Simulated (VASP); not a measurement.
# PbS in VASP: relaxation of the atoms with PBEsol

Aim: the relaxation of the atoms of PbS with PBEsol.

All numbers are computed with VASP 6.6.1; they aren't measurements. Logs are shortened: lines on timing, memory, paths and dates and some standing lists are left out, and cuts for length are marked.

## Step 1: The cell of the first run

The cell holds a slab with vacuum, 10 atoms: a = 4.200 Å, b = 5.940 Å, c = 26.400 Å, α = 90.00°, β = 90.00°, γ = 90.00°.

## Step 2: Relaxation of the atoms, PBEsol

File INCAR:

```
SYSTEM = PbS
  PREC = Accurate
  ENCUT = 520
  EDIFF = 1E-7
  ISMEAR = -1
  SIGMA = 0.03
  LREAL = .False.
  LASPH = .True.
  NELM = 80
  ALGO = Normal
  ISIF = 2
  LWAVE = .False.
  LCHARG = .False.
  LDIPOL = .True.
  IDIPOL = 3
  DIPOL = 0.5 0.5 0.500
  GGA = PS
  IBRION = 2
  NSW = 100
  EDIFFG = -0.003
  KPAR = 8
```

File KPOINTS:

```
regular mesh
0
Gamma
  8 6 1
  0 0 0
```

File POSCAR:

```
PbS
1.0
    4.2002142800      0.0000000000      0.0000000000
    0.0000000000      5.9400000000      0.0000000000
    0.0000000000      0.0000000000     26.4004285605
Pb S
5 5
Direct
    0.5000000000      0.5000000000      0.3409035569
    0.0000000000      0.0000000000      0.4204517785
    0.5000000000      0.5000000000      0.5000000000
    0.0000000000      0.0000000000      0.5795482215
    0.5000000000      0.5000000000      0.6590964431
    0.5000000000      0.0000000000      0.3409035569
    0.0000000000      0.5000000000      0.4204517785
    0.5000000000      0.0000000000      0.5000000000
    0.0000000000      0.5000000000      0.5795482215
    0.5000000000      0.0000000000      0.6590964431
```

Potentials or basis: VASP PAW PBE potentials, release 64 (Pb_d, S).

Run with:

```sh
$ cat potpaw_PBE.64/Pb_d/POTCAR potpaw_PBE.64/S/POTCAR > POTCAR
$ mpirun -np 8 vasp_std > vasp.out
```

OUTCAR:

```text
SYSTEM = PbS
   PREC = Accurate
   ENCUT = 520
   EDIFF = 1E-7
   ISMEAR = -1
   LREAL = .False.
   LASPH = .True.
   NELM = 80
   ISIF = 2
   GGA = PS
   IBRION = 2
   NSW = 100
   EDIFFG = -0.003

 ion  position               nearest neighbor table
   1  0.500  0.500  0.341-   6 2.97   6 2.97   7 2.97   7 2.97
   2  0.000  0.000  0.420-   8 2.97   8 2.97   7 2.97   7 2.97   6 2.97   6 2.97
   3  0.500  0.500  0.500-   7 2.97   9 2.97   7 2.97   9 2.97   8 2.97   8 2.97
   4  0.000  0.000  0.580-   8 2.97   8 2.97   9 2.97   9 2.97  10 2.97  10 2.97
   5  0.500  0.500  0.659-  10 2.97  10 2.97   9 2.97   9 2.97
   6  0.500  0.000  0.341-   1 2.97   1 2.97   2 2.97   2 2.97
   7  0.000  0.500  0.420-   3 2.97   3 2.97   2 2.97   2 2.97   1 2.97   1 2.97
   8  0.500  0.000  0.500-   2 2.97   4 2.97   2 2.97   4 2.97   3 2.97   3 2.97
   9  0.000  0.500  0.580-   3 2.97   3 2.97   4 2.97   4 2.97   5 2.97   5 2.97
  10  0.500  0.000  0.659-   5 2.97   5 2.97   4 2.97   4 2.97

  LATTYP: Found a simple orthorhombic cell.
 ALAT       =     4.2002142800
 B/A-ratio  =     1.4142135625
 C/A-ratio  =     6.2854956439

  Lattice vectors:

 A1 = (   4.2002142800,   0.0000000000,   0.0000000000)
 A2 = (   0.0000000000,   5.9400000000,   0.0000000000)
 A3 = (   0.0000000000,   0.0000000000,  26.4004285605)

Analysis of symmetry for initial positions (statically):
=====================================================================
 Subroutine PRICEL returns:
 Original cell was already a primitive cell.

 Routine SETGRP: Setting up the symmetry group for a
 simple orthorhombic supercell.

 Subroutine GETGRP returns: Found  8 space group operations
 (whereof  8 operations were pure point group operations)
 out of a pool of  8 trial point group operations.

The static configuration has the point symmetry D_2h.

Analysis of symmetry for dynamics (positions and initial velocities):
=====================================================================
 Subroutine PRICEL returns:
 Original cell was already a primitive cell.

 Routine SETGRP: Setting up the symmetry group for a
 simple orthorhombic supercell.

 Subroutine GETGRP returns: Found  8 space group operations
 (whereof  8 operations were pure point group operations)
[... 162 lines left out ...]
  free energy    TOTEN  =       -45.22122189 eV

  energy without entropy =      -45.21760322  energy(sigma->0) =      -45.21941256

------------------------ aborting loop because EDIFF is reached ----------------------------------------

  FORCE on cell =-STRESS in cart. coord.  units (eV):
  Direction    XX          YY          ZZ          XY          YZ          ZX
  --------------------------------------------------------------------------------------
  -------------------------------------------------------------------------------------
  Total       -4.9553634     -7.7294163     -5.5108247      0.0000000      0.0000000      0.0000000
  in kB      -12.0536125    -18.8013231    -13.4047373      0.0000000      0.0000000      0.0000000
  external PRESSURE =     -14.7532243 kB  Pullay stress =       0.0000000 kB
[... 113 lines left out ...]
  FREE ENERGIE OF THE ION-ELECTRON SYSTEM (eV)
  ---------------------------------------------------
  free  energy   TOTEN  =       -45.5573812104 eV

  energy  without entropy=      -45.5539551658  energy(sigma->0) =      -45.55566819

[... ionic steps 4 to 13 ...]

--------------------------------------- Ionic step       14  -------------------------------------------

 number of electron      99.9999994 magnetization

------------------------ aborting loop because EDIFF is reached ----------------------------------------
[... 39 lines left out ...]
--------------------------------------- Ionic step       15  -------------------------------------------

 number of electron      99.9999993 magnetization

 dipolmoment           0.000000      0.000000     -0.000000 electrons x Angstroem

------------------------ aborting loop because EDIFF is reached ----------------------------------------

  FORCE on cell =-STRESS in cart. coord.  units (eV):
  Direction    XX          YY          ZZ          XY          YZ          ZX
  --------------------------------------------------------------------------------------
  -------------------------------------------------------------------------------------
  Total       -1.7400576     -6.1100778     -0.1221896      0.0000000      0.0000000      0.0000000
  in kB       -4.2325817    -14.8623832     -0.2972187      0.0000000      0.0000000      0.0000000
  external PRESSURE =      -6.4640612 kB  Pullay stress =       0.0000000 kB
[... 31 lines left out ...]
--------------------------------------- Ionic step       16  -------------------------------------------

 number of electron      99.9999993 magnetization

 dipolmoment           0.000000      0.000000      0.000000 electrons x Angstroem

 Free energy of the ion-electron system (eV)
  ---------------------------------------------------
  ext. energy  EPLUGINS =         0.00000000
  ---------------------------------------------------
  free energy    TOTEN  =       -45.56897229 eV

  energy without entropy =      -45.56521097  energy(sigma->0) =      -45.56709163

 E-fermi :  -0.3430     XC(G=0):  -4.3908

 val. band max:       -0.3646566441   @ k =   0.3750   0.5000   0.0000
 cond. band min:      -0.2875878622   @ k =   0.0000   0.5000   0.0000
 fundamental gap:      0.0770687819
 Fermi energy:        -0.3430115462

 k-point     1 :       0.0000    0.0000    0.0000
  band No.  band energies     occupation
      1     -17.6369      2.00000
      2     -17.6363      2.00000
      3     -17.6338      2.00000
      4     -17.6336      2.00000
      5     -17.5821      2.00000
      6     -17.5614      2.00000
[... 1249 lines left out ...]
     59       2.6432      0.00000
     60       2.8846      0.00000

------------------------ aborting loop because EDIFF is reached ----------------------------------------

 vacuum level on the upper side and lower side of the slab       (xc-potential included)        -0.009        -0.009

  FORCE on cell =-STRESS in cart. coord.  units (eV):
  Direction    XX          YY          ZZ          XY          YZ          ZX
  --------------------------------------------------------------------------------------
  -------------------------------------------------------------------------------------
  Total       -1.7433212     -6.1116823     -0.1268764     -0.0000000      0.0000000      0.0000000
  in kB       -4.2405200    -14.8662859     -0.3086188     -0.0000000      0.0000000      0.0000000
  external PRESSURE =      -6.4718083 kB  Pullay stress =       0.0000000 kB
[... 25 lines left out ...]
  FREE ENERGIE OF THE ION-ELECTRON SYSTEM (eV)
  ---------------------------------------------------
  free  energy   TOTEN  =       -45.5689722922 eV

  energy  without entropy=      -45.5652109666  energy(sigma->0) =      -45.56709163

 reached required accuracy - stopping structural energy minimisation

 vacuum level on the upper side and lower side of the slab         3.951         3.951
```

Run time: 48 min. Hardware: 8 MPI ranks of Intel Xeon Platinum 8488C (Sapphire Rapids), shared host; peak memory 1.1 GiB.

What came out:

* Free energy: -45.5690 eV
* Energy gained by relaxing: 34.8 meV/atom
* Ionic steps: 16
* Band gap on the k mesh: zero (bands 50 and 51 overlap by 0.01 eV)

The path:
```csv
step,energy change (eV),largest force (eV/Å),pressure (GPa)
1,0.0000,0.7485,-1.48
2,-0.1545,0.5838,-1.35
3,-0.3362,0.1374,-0.83
4,-0.3361,0.1169,-0.85
5,-0.3392,0.0659,-0.83
6,-0.3405,0.0911,-0.80
7,-0.3426,0.0711,-0.77
8,-0.3466,0.0456,-0.69
9,-0.3433,0.1130,-0.53
10,-0.3472,0.0357,-0.65
11,-0.3476,0.0161,-0.66
12,-0.3476,0.0150,-0.66
13,-0.3477,0.0080,-0.66
14,-0.3477,0.0040,-0.65
15,-0.3477,0.0059,-0.65
16,-0.3478,0.0004,-0.65
```

Final structure:
```yaml
crystal:
  lattice:
    - [4.20021, 0.00000, 0.00000]
    - [0.00000, 5.94000, 0.00000]
    - [0.00000, 0.00000, 26.40043]
  atoms:
    - { symbol: Pb, position: [0.50000, 0.50000, 0.34744] }
    - { symbol: Pb, position: [0.00000, 0.00000, 0.41761] }
    - { symbol: Pb, position: [0.50000, 0.50000, 0.50000] }
    - { symbol: Pb, position: [0.00000, 0.00000, 0.58239] }
    - { symbol: Pb, position: [0.50000, 0.50000, 0.65256] }
    - { symbol: S, position: [0.50000, 0.00000, 0.34681] }
    - { symbol: S, position: [0.00000, 0.50000, 0.41768] }
    - { symbol: S, position: [0.50000, 0.00000, 0.50000] }
    - { symbol: S, position: [0.00000, 0.50000, 0.58232] }
    - { symbol: S, position: [0.50000, 0.00000, 0.65319] }
```

Levels at points of the mesh, in eV from the Fermi level:
| k point | band 46 | band 47 | band 48 | band 49 | band 50 | band 51 | band 52 | band 53 | band 54 | band 55 |
| --- | --- | --- | --- | --- | --- | --- | --- | --- | --- | --- |
| (0.00, 0.00, 0.00) | -1.67 | -1.51 | -1.32 | -0.99 | -0.91 | 0.96 | 1.24 | 2.18 | 2.54 | 3.02 |
| (0.50, 0.00, 0.00) | -2.79 | -1.73 | -1.62 | -1.33 | -0.89 | 0.99 | 1.75 | 2.00 | 2.72 | 3.52 |
| (0.00, 0.50, 0.00) | -1.17 | -1.06 | -0.94 | -0.62 | -0.21 | 0.06 | 0.76 | 1.14 | 1.58 | 1.70 |
| (0.50, 0.50, 0.00) | -1.16 | -0.82 | -0.67 | -0.61 | -0.04 | -0.04 | 1.01 | 1.30 | 1.50 | 1.56 |

Caveat: the PAW data sets were made with another functional, which shifts forces and pressure a little; spin-orbit coupling is left out, which moves the levels of the heavy elements.

The gap in the log of VASP goes by the Fermi energy; the results here count the filled bands.